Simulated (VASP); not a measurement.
# A VASP study of HgIr (revPBE + D3(BJ)): structure first, properties next, part 3 of 4

Wanted: the relaxed cell of HgIr and its properties. The cell is invented: it takes the structure of a Materials Project entry for ZnIr (space group 187 there), with some of its atoms replaced by other elements, volume scaled by an estimate. It may not be a known or stable phase.

VASP 6.6.1, plane waves and PAW; the level of theory is named at each step.

Still holding for the runs below: This run has no spin polarisation. Its electron count is odd, so without a moment it is a metal by construction.

So far. Step 3 (Full relaxation (revPBE + D3(BJ))): It ends with forces that vanish by symmetry and a pressure of 0.03 GPa. Step 4 (Single point with fields (revPBE + D3(BJ))): In this run the pressure is -0.01 GPa, small enough to go on. The relaxed cell has a = 2.878, c = 4.651 Å (conventional setting).

## 5. Bands along the symmetry lines (revPBE + D3(BJ))

Level of this step: revPBE with D3(BJ); plane waves and PAW (Hg, Ir); invented cell (VASP).

Levels along the symmetry lines show where the bands peak and cross; KPOINTS_OPT computes them in the converged potential.

File INCAR:

```
SYSTEM = HgIr
PREC = Accurate
ENCUT = 400
EDIFF = 1E-06
NELM = 100
ISMEAR = 1
SIGMA = 0.2
LREAL = .FALSE.
ALGO = Normal
GGA = RE
IVDW = 12
NBANDS = 22
LORBIT = 11
LWAVE = .FALSE.
LCHARG = .FALSE.
```

File POSCAR:

```
HgIr
1.0
    2.8783549287      0.0000000000      0.0000000000
   -1.4391774644      2.4927290308      0.0000000000
    0.0000000000      0.0000000000      4.6506731072
Hg Ir
1 1
Direct
    0.6666666700      0.3333333300      0.5000000000
    0.0000000000      0.0000000000      0.0000000000
```

File KPOINTS:

```
Automatic mesh
0
Gamma
9 9 5
0 0 0
```

File KPOINTS_OPT:

```
Line mode
16
Line-mode
Reciprocal
  0.00000000   0.00000000   0.00000000 GAMMA
  0.50000000   0.00000000   0.00000000 M

  0.50000000   0.00000000   0.00000000 M
  0.33333333   0.33333333   0.00000000 K

  0.33333333   0.33333333   0.00000000 K
  0.00000000   0.00000000   0.00000000 GAMMA

  0.00000000   0.00000000   0.00000000 GAMMA
  0.00000000   0.00000000   0.50000000 A

  0.00000000   0.00000000   0.50000000 A
  0.50000000   0.00000000   0.50000000 L

  0.50000000   0.00000000   0.50000000 L
  0.33333333   0.33333333   0.50000000 H

  0.33333333   0.33333333   0.50000000 H
  0.00000000   0.00000000   0.50000000 A

  0.50000000   0.00000000   0.50000000 L
  0.50000000   0.00000000   0.00000000 M

  0.33333333   0.33333333   0.00000000 K
  0.33333333   0.33333333   0.50000000 H
```

PAW data sets: Hg and Ir (PBE family, release 64).

Command:

```sh
> mpirun -np 1 vasp_std
```

What it wrote:

```text
[... set-up lines as in an earlier step ...]
 entering main loop
       N       E                     dE             d eps       ncg     rms          rms(c)
DAV:   1     0.151633255845E+03    0.15163E+03   -0.82661E+03  1616   0.747E+02
DAV:   2    -0.359329428401E+01   -0.15523E+03   -0.14388E+03  1698   0.245E+02
DAV:   3    -0.737182261158E+01   -0.37785E+01   -0.37595E+01  1952   0.437E+01
DAV:   4    -0.739803152331E+01   -0.26209E-01   -0.26203E-01  1836   0.340E+00
DAV:   5    -0.739856130240E+01   -0.52978E-03   -0.52977E-03  1952   0.502E-01    0.143E+01
DAV:   6    -0.695402388712E+01    0.44454E+00   -0.49688E-01  1838   0.953E+00    0.101E+01
DAV:   7    -0.686941161663E+01    0.84612E-01   -0.36685E-01  1896   0.525E+00    0.220E+00
DAV:   8    -0.685355649197E+01    0.15855E-01   -0.74921E-02  1890   0.240E+00    0.118E+00
DAV:   9    -0.685198005735E+01    0.15764E-02   -0.82313E-03  1830   0.104E+00    0.162E-01
DAV:  10    -0.685190828034E+01    0.71777E-04   -0.44450E-04  1896   0.145E-01    0.938E-02
DAV:  11    -0.685191615026E+01   -0.78699E-05   -0.24797E-05  1864   0.466E-02    0.112E-02
DAV:  12    -0.685191773694E+01   -0.15867E-05   -0.22271E-06  1788   0.110E-02    0.519E-03
DAV:  13    -0.685191782650E+01   -0.89561E-07   -0.30570E-07   984   0.531E-03
   1 F= -.92083756E+01 E0= -.92090556E+01  d E =0.204024E-02
 Start KPOINTS_OPT (optional k-point list driver)
k-point batch [1-36\144]
       N       E                     dE             ncg
DAV:   1     0.654249137204E+04   -0.15514E+05     1600
DAV:   2     0.120086060623E+04   -0.53416E+04     1692
DAV:   3     0.106754693345E+04   -0.13331E+03     1940
DAV:   4     0.106661392624E+04   -0.93301E+00     1874
DAV:   5     0.106659425457E+04   -0.19672E-01     1954
DAV:   6     0.106659370574E+04   -0.54884E-03     1982
DAV:   7     0.106659369045E+04   -0.15287E-04     1910
DAV:   8     0.106659369002E+04   -0.42807E-06     1342
[...]
k-point batch [109-144\144]
       N       E                     dE             ncg
DAV:   1     0.654201131078E+04   -0.20620E+05     1632
DAV:   2     0.131314652612E+04   -0.52289E+04     1734
DAV:   3     0.117515029933E+04   -0.13800E+03     1896
DAV:   4     0.117415454935E+04   -0.99575E+00     1832
DAV:   5     0.117413372508E+04   -0.20824E-01     1878
DAV:   6     0.117413311294E+04   -0.61214E-03     2002
DAV:   7     0.117413309682E+04   -0.16121E-04     1828
DAV:   8     0.117413309636E+04   -0.45989E-06     1304
```

It took 30 s on 1 MPI rank of AMD EPYC 9R14 (Zen 4), shared host; peak memory 0.13 GiB.

Parts of OUTCAR (step 5):

```text
   k-points           NKPTS =     36   k-points in BZ     NKDIM =     36   number of bands    NBANDS=     22

   NELECT =      21.0000    total number of electrons

 E-fermi :   6.6102

 k-point     1 :       0.0000    0.0000    0.0000
  band No.  band energies     occupation
    ...
      8       4.3703      2.00000
      9       4.3703      2.00000
     10       5.2923      2.00000
     11       6.5505      1.48120
     12       6.5505      1.48120
     13      10.2717     -0.00000
     14      20.9530      0.00000
     15      23.1846      0.00000
     16      23.5649      0.00000
     17      24.5038      0.00000
    ...

 Edisp (eV)   -2.35646

  Total       0.00651     0.00651     0.00436    -0.00000     0.00000     0.00000
  in kB       0.31247     0.31247     0.20922    -0.00000     0.00000     0.00000
  external pressure =        0.28 kB  Pullay stress =        0.00 kB

 POSITION                                       TOTAL-FORCE (eV/Angst)
 -----------------------------------------------------------------------------------
      1.43918      0.83091      2.32534         0.000000      0.000000      0.000000
      0.00000      0.00000      0.00000        -0.000000     -0.000000      0.000000
 -----------------------------------------------------------------------------------
    total drift:                               -0.000003      0.000003      0.000000

  FREE ENERGIE OF THE ION-ELECTRON SYSTEM (eV)
  ---------------------------------------------------
  free  energy   TOTEN  =        -9.2083755701 eV

  energy  without entropy=       -9.2104158070  energy(sigma->0) =       -9.20905565

[... 8 parts as in an earlier step ...]

[... 8 further parts left out ...]
```

Spin-orbit coupling is off here; with elements this heavy it splits and shifts levels by tenths of an eV or more.

This step gave:

* electronic steps: 13
* bands: 22
* pressure: 0.02781 GPa

Electronic bands along the path, in eV, zero at the Fermi level; # counts the bands kept:

| point | #7 | #8 | #9 | #10 | #11 | #12 | #13 | #14 |
| --- | --- | --- | --- | --- | --- | --- | --- | --- |
| Γ | -4.43 | -2.24 | -2.24 | -1.32 | -0.06 | -0.06 | 3.66 | 14.34 |
| 0.47 of the way | -3.70 | -2.81 | -2.43 | -0.97 | -0.17 | 3.29 | 3.64 | 9.64 |
| M | -3.58 | -3.23 | -1.22 | -0.30 | 1.19 | 2.79 | 5.89 | 7.41 |
| 0.47 of the way | -3.33 | -2.49 | -1.61 | -0.80 | 1.05 | 2.74 | 6.22 | 7.18 |
| K | -2.62 | -2.59 | -1.68 | -1.39 | 1.33 | 3.06 | 3.16 | 9.76 |
| 0.53 of the way | -3.25 | -2.90 | -2.87 | -0.37 | -0.36 | 3.73 | 4.10 | 9.26 |
| Γ | -4.43 | -2.24 | -2.24 | -1.32 | -0.06 | -0.06 | 3.66 | 14.34 |
| 0.53 of the way | -5.42 | -2.79 | -2.14 | -2.14 | -0.07 | -0.07 | 6.98 | 13.72 |
| A | -6.63 | -3.25 | -2.05 | -2.05 | -0.10 | -0.10 | 10.91 | 12.41 |
| 0.47 of the way | -5.29 | -2.87 | -1.75 | -0.83 | -0.57 | -0.50 | 10.12 | 11.76 |
| L | -3.67 | -1.12 | -1.05 | -1.00 | 1.05 | 1.20 | 3.08 | 5.72 |
| 0.47 of the way | -3.48 | -2.07 | -1.30 | -0.33 | 0.51 | 3.36 | 3.38 | 5.63 |
| H | -3.01 | -2.96 | -2.36 | -0.41 | 2.73 | 3.83 | 5.30 | 5.44 |
| 0.47 of the way | -4.29 | -3.13 | -1.34 | -1.05 | -0.48 | 0.38 | 8.84 | 10.71 |
| A | -6.63 | -3.25 | -2.05 | -2.05 | -0.10 | -0.10 | 10.91 | 12.41 |
| jump to L | -3.67 | -1.12 | -1.05 | -1.00 | 1.05 | 1.20 | 3.08 | 5.72 |
| 0.53 of the way | -3.69 | -2.44 | -0.77 | -0.65 | 1.20 | 1.79 | 4.67 | 6.10 |
| M | -3.58 | -3.23 | -1.22 | -0.30 | 1.19 | 2.79 | 5.89 | 7.41 |
| jump to K | -2.62 | -2.59 | -1.68 | -1.39 | 1.33 | 3.06 | 3.16 | 9.76 |
| 0.47 of the way | -2.75 | -2.69 | -1.95 | -1.19 | 2.16 | 3.05 | 3.98 | 6.98 |
| H | -3.01 | -2.96 | -2.36 | -0.41 | 2.73 | 3.83 | 5.30 | 5.44 |

Of the projections kept (Hg, Ir), the largest for each band there; the rest of the weight can lie on other orbitals:

| point | #7 | #8 | #9 | #10 | #11 | #12 | #13 | #14 |
| --- | --- | --- | --- | --- | --- | --- | --- | --- |
| Γ | Ir 0.79 | Ir 1.00 | Ir 1.00 | Hg 0.51 | Ir 0.98 | Ir 0.98 | Ir 0.66 | Hg 0.64 |
| M | Ir 0.85 | Ir 0.73 | Hg 0.73 | Ir 0.92 | Ir 1.00 | Ir 0.78 | Ir 0.63 | Ir 0.52 |
| K | Ir 0.63 | Ir 0.92 | Ir 0.72 | Ir 0.83 | Hg 0.60 | Hg 0.65 | Ir 0.79 | Ir 0.52 |
| Γ | Ir 0.79 | Ir 1.00 | Ir 1.00 | Hg 0.51 | Ir 0.98 | Ir 0.98 | Ir 0.66 | Hg 0.64 |
| A | Hg 0.97 | Ir 0.91 | Ir 0.96 | Ir 0.96 | Ir 0.98 | Ir 0.98 | Hg 0.51 | Ir 0.64 |
| L | Hg 0.51 | Hg 0.83 | Ir 0.97 | Ir 0.86 | Ir 0.80 | Ir 1.00 | Hg 0.61 | Ir 0.90 |

There is no gap at this level.

## 6. Density of states (revPBE + D3(BJ))

A density of states needs more k-points than a total energy; ISMEAR = -5 takes tetrahedra, and LORBIT projects the states on the PAW spheres. The mesh is finer than in the run before.

Edit INCAR of step 5 so:

```diff
@@ -5,3 +5,3 @@
 NELM = 100
-ISMEAR = 1
+ISMEAR = -5
 SIGMA = 0.2
@@ -15 +15,2 @@
 LCHARG = .FALSE.
+NEDOS = 2001
```

POSCAR is that of step 5.

File KPOINTS:

```
Automatic mesh
0
Gamma
13 13 7
0 0 0
```

Command:

```sh
> mpirun -np 1 vasp_std
```

What it wrote:

```text
[... set-up lines as in an earlier step ...]
 entering main loop
       N       E                     dE             d eps       ncg     rms          rms(c)
DAV:   1     0.148333061892E+03    0.14833E+03   -0.83171E+03  3808   0.745E+02
DAV:   2    -0.366307996517E+01   -0.15200E+03   -0.14074E+03  4032   0.244E+02
DAV:   3    -0.740709278966E+01   -0.37440E+01   -0.37264E+01  4520   0.437E+01
DAV:   4    -0.743308569662E+01   -0.25993E-01   -0.25972E-01  4294   0.340E+00
DAV:   5    -0.743360787177E+01   -0.52218E-03   -0.52182E-03  4554   0.496E-01    0.143E+01
DAV:   6    -0.698651113026E+01    0.44710E+00   -0.50110E-01  4294   0.959E+00    0.100E+01
DAV:   7    -0.690006855828E+01    0.86443E-01   -0.34587E-01  4374   0.514E+00    0.220E+00
DAV:   8    -0.688759034101E+01    0.12478E-01   -0.58001E-02  4398   0.215E+00    0.112E+00
DAV:   9    -0.688613711193E+01    0.14532E-02   -0.76026E-03  4230   0.994E-01    0.171E-01
DAV:  10    -0.688603959262E+01    0.97519E-04   -0.38523E-04  4464   0.148E-01    0.971E-02
DAV:  11    -0.688605288886E+01   -0.13296E-04   -0.23656E-05  4360   0.439E-02    0.104E-02
DAV:  12    -0.688605689627E+01   -0.40074E-05   -0.19502E-06  4262   0.113E-02    0.704E-03
DAV:  13    -0.688605673142E+01    0.16485E-06   -0.18338E-07  2190   0.439E-03
   1 F= -.92425145E+01 E0= -.92425145E+01  d E =0.000000E+00
 -----------------------------------------------------------------------------
|                                                                             |
|           W    W    AA    RRRRR   N    N  II  N    N   GGGG   !!!           |
|           W    W   A  A   R    R  NN   N  II  NN   N  G    G  !!!           |
|           W    W  A    A  R    R  N N  N  II  N N  N  G       !!!           |
|           W WW W  AAAAAA  RRRRR   N  N N  II  N  N N  G  GGG   !            |
|           WW  WW  A    A  R   R   N   NN  II  N   NN  G    G                |
|           W    W  A    A  R    R  N    N  II  N    N   GGGG   !!!           |
|                                                                             |
|     Tetrahedron method does not include variations of the Fermi             |
|     occupations, so forces and stress will be inaccurate. We suggest        |
|     using a different smearing scheme ISMEAR = 1 or 2 for metals in         |
|     relaxations.                                                            |
|                                                                             |
 -----------------------------------------------------------------------------
```

Run time: 23 s. Hardware: 1 MPI rank; peak memory 0.15 GiB.

From OUTCAR (step 6):

```text
   k-points           NKPTS =     84   k-points in BZ     NKDIM =     84   number of bands    NBANDS=     22

   NELECT =      21.0000    total number of electrons

 E-fermi :   6.6619

 k-point     1 :       0.0000    0.0000    0.0000
  band No.  band energies     occupation
    ...
      8       4.3998      2.00000
      9       4.3998      2.00000
     10       5.2854      2.00000
     11       6.5521      2.00000
     12       6.5521      0.65129
     13      10.2630      0.00000
     14      20.9598      0.00000
     15      23.1839      0.00000
     16      23.5699      0.00000
     17      24.4953      0.00000
    ...

 Edisp (eV)   -2.35646

  Total       0.02653     0.02653    -0.23859    -0.00000    -0.00000     0.00000
  in kB       1.27406     1.27406   -11.45572    -0.00000    -0.00000     0.00000
  external pressure =       -2.97 kB  Pullay stress =        0.00 kB

  FREE ENERGIE OF THE ION-ELECTRON SYSTEM (eV)
  ---------------------------------------------------
  free  energy   TOTEN  =        -9.2425144751 eV

  energy  without entropy=       -9.2425144751  energy(sigma->0) =       -9.24251448

[... 7 parts as in an earlier step ...]

[... 10 further parts left out ...]
```

With tetrahedra the forces and stress of a metal are not exact derivatives of the energy.

Numbers from this step:

```
irreducible k points   : 84
free energy (TOTEN)    : -9.243 eV
Fermi energy           : 6.662 eV
pressure               : -0.2969 GPa
DOS at the Fermi level : 0.9744 states/eV/cell
```

The density of states has structure finer than the step of the table below, so its rows give means over 1 eV, whole bins alone (the curve runs from -12.0 to 7.99 eV). Peaks (eV: height): total -8.4: 5.63, -7.6: 12.9, -7.1: 6.65, -6.8: 3.91, -2.9: 3.38, -0.3: 3.38; Ir d -7.6: 1.15, -2.9: 2.35, -2.2: 1.83, -1.8: 2.09, -0.8: 2.21, -0.3: 2.94, 1.1: 1.30; Hg d -8.4: 4.40, -7.6: 9.74, -7.1: 5.70, -6.8: 3.51.

States under -12.0 eV and over 8.0 eV are left out. The density of states by energy, zero at the Fermi level; means over each step; values in states/eV/cell:

| energy (eV) | total | Ir d | Hg d |
| --- | --- | --- | --- |
| -11 | 0.0235 | 2.2e-4 | 0.00166 |
| -10 | 0.245 | 0.00280 | 0.0472 |
| -9 | 2.28 | 0.0619 | 1.64 |
| -8 | 4.36 | 0.184 | 3.43 |
| -7 | 3.44 | 0.102 | 2.88 |
| -6 | 0.794 | 0.0391 | 0.563 |
| -5 | 0.879 | 0.308 | 0.203 |
| -4 | 1.63 | 0.912 | 0.217 |
| -3 | 1.99 | 1.31 | 0.134 |
| -2 | 2.12 | 1.46 | 0.146 |
| -1 | 2.23 | 1.68 | 0.147 |
| 0 | 1.58 | 1.30 | 0.0723 |
| 1 | 1.15 | 0.767 | 0.0515 |
| 2 | 0.537 | 0.243 | 0.0353 |
| 3 | 0.651 | 0.236 | 0.0363 |
| 4 | 0.523 | 0.129 | 0.0342 |
| 5 | 0.847 | 0.160 | 0.0561 |
| 6 | 0.598 | 0.0929 | 0.0477 |
| 7 | 0.809 | 0.113 | 0.0715 |

The finer mesh and the other smearing move the Fermi level by +0.05 eV from the 9×9×5 run, one measure of the sampling error in the zero of the bands above. Of the states within 0.3 eV of the Fermi level, the largest shares in the PAW spheres are Ir d 82 %. The rest lies in smaller channels or between the spheres.

[end of part 3 of 4]

[Lines on the potential files, build, host, timing and source positions are cut from VASP's logs without a mark.]

[Logs are printed without paths, hosts, clocks, repeated set-up lines and the standing remarks that a program may print on its own settings, such as how far it seeks lower states.]

[Hosts, paths, dates, database ids (printed as entryN), source tags and the programs' standing remarks are cut or masked in the printed files.]

[A measured line is paired with the nearest computed mode of its activity, which favours agreement.]

[In band tables of VASP the shares of atoms and orbitals are scaled to a sum of 1 inside the atoms' spheres.]
